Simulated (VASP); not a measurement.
All values below come from PBE GGA, VASP's PBE PAW potentials (set 64) (plane waves; VASP).

Input for VASP

File QPOINTS:
```
k-points along high-symmetry lines
13
Line-mode
Cartesian
  0.000000   0.000000   0.000000 ! GAMMA
  0.000000   0.146827   0.000000 ! X

  0.000000   0.146827   0.000000 ! X
  0.036707   0.146827   0.036707 ! U

  0.110120   0.110120   0.000000 ! K
  0.000000   0.000000   0.000000 ! GAMMA

  0.000000   0.000000   0.000000 ! GAMMA
  0.073413   0.073413   0.073413 ! L

  0.073413   0.073413   0.073413 ! L
  0.073413   0.146827   0.000000 ! W

  0.073413   0.146827   0.000000 ! W
  0.000000   0.146827   0.000000 ! X
```

File POSCAR:
```
Mg2Sn
1
    0.0000000000     6.8107507480     6.8107507480
    6.8107507480     0.0000000000     6.8107507480
    6.8107507480     6.8107507480     0.0000000000
Mg Sn
16 8
Direct
  0.1250000000   0.1250000000   0.1250000000
  0.1250000000   0.1250000000   0.6250000000
  0.1250000000   0.6250000000   0.1250000000
  0.1250000000   0.6250000000   0.6250000000
  0.6250000000   0.1250000000   0.1250000000
  0.6250000000   0.1250000000   0.6250000000
  0.6250000000   0.6250000000   0.1250000000
  0.6250000000   0.6250000000   0.6250000000
  0.3750000000   0.3750000000   0.3750000000
  0.3750000000   0.3750000000   0.8750000000
  0.3750000000   0.8750000000   0.3750000000
  0.3750000000   0.8750000000   0.8750000000
  0.8750000000   0.3750000000   0.3750000000
  0.8750000000   0.3750000000   0.8750000000
  0.8750000000   0.8750000000   0.3750000000
  0.8750000000   0.8750000000   0.8750000000
  0.0000000000   0.0000000000   0.0000000000
  0.0000000000   0.0000000000   0.5000000000
  0.0000000000   0.5000000000   0.0000000000
  0.0000000000   0.5000000000   0.5000000000
  0.5000000000   0.0000000000   0.0000000000
  0.5000000000   0.0000000000   0.5000000000
  0.5000000000   0.5000000000   0.0000000000
  0.5000000000   0.5000000000   0.5000000000
```

KPOINTS:
```
Regular mesh
0
Gamma
  3 3 3
0 0 0
```

**INCAR**
```
# general
SYSTEM            =  Mg2Sn
PREC              =  Accurate
ENCUT             =  400
LREAL             =  .FALSE.
LASPH             =  .TRUE.

# electronic loop
EDIFF             =  1E-7
NELM              =  100
ALGO              =  Normal
LMAXMIX           =  4

# smearing
ISMEAR            =  1
SIGMA             =  0.1

# functional
GGA               =  PE

# ions
IBRION            =  6
NSW               =  1
ISIF              =  2
POTIM             =  0.015
NFREE             =  2

# output
LWAVE             =  .FALSE.
LCHARG            =  .FALSE.

# other
LPHON_DISPERSION  =  .TRUE.
```

POTCAR, in this order: Mg Sn_d (PBE.64 set). Program: vasp_std.

Output

OSZICAR:
```
       N       E                     dE             d eps       ncg     rms          rms(c)
DAV:   1     0.117581384514E+04    0.11758E+04   -0.54413E+04   704   0.152E+03
DAV:   2     0.118826902657E+03   -0.10570E+04   -0.10311E+04   696   0.411E+02
DAV:   3    -0.503861768517E+02   -0.16921E+03   -0.16140E+03   790   0.169E+02
DAV:   4    -0.613232703194E+02   -0.10937E+02   -0.10758E+02   808   0.445E+01
DAV:   5    -0.616589214755E+02   -0.33565E+00   -0.33493E+00   850   0.770E+00    0.930E+00
DAV:   6    -0.597261261133E+02    0.19328E+01   -0.26252E+00   792   0.324E+00    0.507E+00
DAV:   7    -0.592370508262E+02    0.48908E+00   -0.20843E+00   780   0.382E+00    0.124E+00
DAV:   8    -0.592510962706E+02   -0.14045E-01   -0.16304E-01   760   0.203E+00    0.471E-01
DAV:   9    -0.592532286577E+02   -0.21324E-02   -0.97520E-03   778   0.594E-01    0.956E-02
DAV:  10    -0.592534967327E+02   -0.26807E-03   -0.63990E-04   928   0.868E-02    0.338E-02
DAV:  11    -0.592536132751E+02   -0.11654E-03   -0.32214E-04   738   0.627E-02    0.166E-02
DAV:  12    -0.592536133174E+02   -0.42286E-07   -0.11596E-05   848   0.180E-02    0.115E-02
DAV:  13    -0.592536155519E+02   -0.22345E-05   -0.15491E-05   756   0.156E-02    0.157E-03
DAV:  14    -0.592536152047E+02    0.34722E-06   -0.63861E-07   576   0.312E-03    0.184E-03
DAV:  15    -0.592536148025E+02    0.40218E-06   -0.36887E-07   576   0.242E-03    0.910E-04
DAV:  16    -0.592536147879E+02    0.14568E-07   -0.23867E-08   416   0.649E-04
   1 F= -.59253615E+02 E0= -.59256578E+02  d E =0.888963E-02
 Found     2 degrees of freedom:
       N       E                     dE             d eps       ncg     rms          rms(c)
DAV:   1    -0.592532033920E+02    0.41141E-03   -0.89741E-03  1720   0.266E-01    0.284E-02
DAV:   2    -0.592532370165E+02   -0.33625E-04   -0.39937E-04  1872   0.107E-01    0.125E-02
DAV:   3    -0.592532393441E+02   -0.23276E-05   -0.30384E-05  1542   0.343E-02    0.794E-03
DAV:   4    -0.592532402647E+02   -0.92060E-06   -0.39841E-06  1808   0.104E-02    0.274E-03
DAV:   5    -0.592532405676E+02   -0.30285E-06   -0.10925E-06  1492   0.687E-03    0.103E-03
DAV:   6    -0.592532405807E+02   -0.13131E-07   -0.23944E-07  1042   0.248E-03
   2 F= -.59253241E+02 E0= -.59256204E+02  d E =0.888901E-02
       N       E                     dE             d eps       ncg     rms          rms(c)
DAV:   1    -0.592531199758E+02    0.12059E-03   -0.29743E-02  1432   0.413E-01    0.511E-02
DAV:   2    -0.592532275967E+02   -0.10762E-03   -0.12999E-03  1928   0.238E-01    0.249E-02
DAV:   3    -0.592532354455E+02   -0.78488E-05   -0.98784E-05  1574   0.551E-02    0.131E-02
DAV:   4    -0.592532395967E+02   -0.41512E-05   -0.14991E-05  1752   0.179E-02    0.505E-03
DAV:   5    -0.592532404971E+02   -0.90033E-06   -0.28864E-06  1574   0.942E-03    0.242E-03
DAV:   6    -0.592532405480E+02   -0.50959E-07   -0.41082E-07  1146   0.452E-03
   3 F= -.59253241E+02 E0= -.59256204E+02  d E =0.888902E-02
       N       E                     dE             d eps       ncg     rms          rms(c)
DAV:   1    -0.592503697134E+02    0.28708E-02   -0.11152E+00  1108   0.239E+00    0.173E-01
DAV:   2    -0.592530407156E+02   -0.26710E-02   -0.27811E-02  1360   0.586E-01    0.595E-02
DAV:   3    -0.592530692361E+02   -0.28521E-04   -0.50583E-04  1372   0.106E-01    0.527E-02
DAV:   4    -0.592530671947E+02    0.20414E-05   -0.34553E-05  1384   0.454E-02    0.257E-02
DAV:   5    -0.592530700228E+02   -0.28281E-05   -0.13257E-05  1274   0.245E-02    0.308E-03
DAV:   6    -0.592530705253E+02   -0.50249E-06   -0.34543E-06  1184   0.273E-02    0.132E-03
DAV:   7    -0.592530708693E+02   -0.34405E-06   -0.18342E-06  1416   0.670E-03    0.207E-03
DAV:   8    -0.592530707254E+02    0.14392E-06   -0.19774E-07   720   0.434E-03    0.127E-03
DAV:   9    -0.592530705101E+02    0.21529E-06   -0.21592E-07   880   0.720E-03    0.290E-04
DAV:  10    -0.592530704575E+02    0.52642E-07   -0.13375E-07   728   0.398E-03
   4 F= -.59253070E+02 E0= -.59256034E+02  d E =0.889203E-02
       N       E                     dE             d eps       ncg     rms          rms(c)
DAV:   1    -0.592429970608E+02    0.10073E-01   -0.39543E+00  1128   0.549E+00    0.331E-01
DAV:   2    -0.592529867814E+02   -0.99897E-02   -0.10679E-01  1328   0.126E+00    0.123E-01
DAV:   3    -0.592531053947E+02   -0.11861E-03   -0.30027E-03  1242   0.225E-01    0.977E-02
DAV:   4    -0.592530744440E+02    0.30951E-04   -0.25363E-04  1270   0.612E-02    0.515E-02
DAV:   5    -0.592530700400E+02    0.44040E-05   -0.36842E-05  1306   0.261E-02    0.872E-03
DAV:   6    -0.592530702677E+02   -0.22763E-06   -0.31890E-06  1336   0.134E-02    0.292E-03
DAV:   7    -0.592530704580E+02   -0.19030E-06   -0.60292E-07  1154   0.146E-02    0.156E-03
DAV:   8    -0.592530704988E+02   -0.40856E-07   -0.72907E-07  1010   0.748E-03
   5 F= -.59253070E+02 E0= -.59256035E+02  d E =0.889237E-02
```

OUTCAR:
```
------------------------ aborting loop because EDIFF is reached ----------------------------------------
  FORCE on cell =-STRESS in cart. coord.  units (eV):
  Direction    XX          YY          ZZ          XY          YZ          ZX
  --------------------------------------------------------------------------------------
  Total       -0.3348159     -0.3327489     -0.3327489      0.0000000      0.0000000      0.0000000
  in kB       -0.8489882     -0.8437470     -0.8437470      0.0000000      0.0000000      0.0000000
  external PRESSURE =      -0.8454941 kB  Pullay stress =       0.0000000 kB
  volume of cell :      631.85
      direct lattice vectors                 reciprocal lattice vectors
     0.000000000  6.810750748  6.810750748    -0.073413346  0.073413346  0.073413346
     6.810750748  0.000000000  6.810750748     0.073413346 -0.073413346  0.073413346
     6.810750748  6.810750748  0.000000000     0.073413346  0.073413346 -0.073413346
 POSITION                                       TOTAL-FORCE (eV/Angst)
 -----------------------------------------------------------------------------------
      1.70269      1.70269      1.70269        -0.007716     -0.007744     -0.007744
      5.10806      5.10806      1.70269        -0.007920     -0.008028      0.008028
      5.10806      1.70269      5.10806        -0.007920      0.008028     -0.008028
      8.51344      5.10806      5.10806        -0.000123     -0.000079     -0.000079
      1.70269      5.10806      5.10806        -0.007716      0.007744      0.007744
      5.10806      8.51344      5.10806        -0.000132     -0.000096      0.000096
      5.10806      5.10806      8.51344        -0.000132      0.000096     -0.000096
      8.51344      8.51344      8.51344        -0.000123      0.000079      0.000079
      5.10806      5.10806      5.10806        -0.000132      0.000096      0.000096
      8.51344      8.51344      5.10806        -0.000123      0.000079     -0.000079
      8.51344      5.10806      8.51344        -0.000123     -0.000079      0.000079
     11.91881      8.51344      8.51344        -0.007920      0.008028      0.008028
      5.10806      8.51344      8.51344        -0.000132     -0.000096     -0.000096
      8.51344     11.91881      8.51344        -0.007716      0.007744     -0.007744
      8.51344      8.51344     11.91881        -0.007716     -0.007744      0.007744
     11.91881     11.91881     11.91881        -0.007920     -0.008028     -0.008028
     -0.01500      0.00000      0.00000         0.072982      0.000000      0.000000
      3.40538      3.40538      0.00000        -0.003787     -0.005925      0.000000
      3.40538      0.00000      3.40538        -0.003787      0.000000     -0.005925
      6.81075      3.40538      3.40538         0.004301      0.000000      0.000000
      0.00000      3.40538      3.40538         0.004301      0.000000      0.000000
      3.40538      6.81075      3.40538        -0.003787      0.000000      0.005925
      3.40538      3.40538      6.81075        -0.003787      0.005925      0.000000
      6.81075      6.81075      6.81075        -0.002868      0.000000      0.000000
 -----------------------------------------------------------------------------------
    total drift:                               -0.000724     -0.000001     -0.000001
  FREE ENERGIE OF THE ION-ELECTRON SYSTEM (eV)
  ---------------------------------------------------
  free  energy   TOTEN  =       -59.2530704988 eV

  energy  without entropy=      -59.2619628639  energy(sigma->0) =      -59.25603462
```
(Selected blocks of OUTCAR.)

The cell is a supercell, built from Mg2Sn (antifluorite).
